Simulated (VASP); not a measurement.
VASP runs on SrPt$_{5}$ (space group P6/mmm) share one base input (LDA (Ceperley-Alder, Perdew-Zunger), plane waves, VASP's LDA PAW potentials (set 64)) and change the settings named in each case.

File POSCAR:
```
SrPt5
1
    5.4439540000     0.0000000000     0.0000000000
   -2.7219770000     4.7146020000     0.0000000000
    0.0000000000     0.0000000000     4.4019670000
Pt Sr
5 1
Direct
  0.5000000000   0.0000000000   0.5000000000
  0.5000000000   0.5000000000   0.5000000000
  0.0000000000   0.5000000000   0.5000000000
  0.3333330000   0.6666670000   0.0000000000
  0.6666670000   0.3333330000   0.0000000000
  0.0000000000   0.0000000000   0.0000000000
```

**KPOINTS**
```
Automatic mesh
0
Gamma
5 5 5
0 0 0
```

### INCAR
```
ALGO = Normal
EDIFF = 1E-6
ENCUT = 300
ISIF = 2
ISMEAR = 0
LASPH = .True.
LCHARG = .False.
LMAXMIX = 6
LREAL = .False.
LWAVE = .False.
NELM = 100
PREC = Accurate
SIGMA = 0.1
SYSTEM = SrPt5
```

POTCAR, in this order: Pt Sr_sv (LDA.64 set). Program: vasp_std.

| change | E(σ→0) (eV/atom) | pressure (GPa) | −TS (eV) |
|---|---|---|---|
| base run | -7.0614 | -8.90 | -0.0243 |
| GGA = PS, POTCAR Pt Sr_sv (PBE.64 set) | -6.6012 | [?] | -0.0234 |
| GGA_COMPAT = .FALSE., LNONCOLLINEAR = .TRUE., LSORBIT = .TRUE., MAGMOM = 0.0 0.0 0.0 0.0 0.0 0.0 0.0 0.0 0.0 0.0 0.0 0.0 0.0 0.0 0.0 0.0 0.0 0.0, program vasp_ncl | -7.3818 | -8.80 | -0.0268 |
| KPOINTS 4×4×4 Γ-centred mesh | -7.0611 | -8.75 | -0.0254 |

The −TS values of the base run and the PBEsol run differ by less than the change of k-mesh moves them, so that difference isn't resolved. Nor is the shift of the pressure with spin-orbit coupling, which is also smaller than that from the change of k-mesh.

Task: Fill in the missing entry.

Result: 
- GGA = PS, POTCAR Pt Sr_sv (PBE.64 set), pressure (GPa): -5.55

Energies of different potentials or functionals have different zeros.  Unless said otherwise, spin-orbit coupling is left out, though it shifts the bands of the heavy elements here. At 300 eV the pressure can carry a Pulay error.

Left out are runs that ran out of time, are held back, or changed the cell or the kind of run, fixed moments of cells without a moment, rows past the twelfth, gaps on odd meshes, pressures of charged cells and columns that move by less than the noise.

The structure comes from a measured SrPt5 entry (P6/mmm) of the Crystallography Open Database, whose conditions weren't checked. The cell was not relaxed at this level, its lattice was scaled by up to 2.5 %.
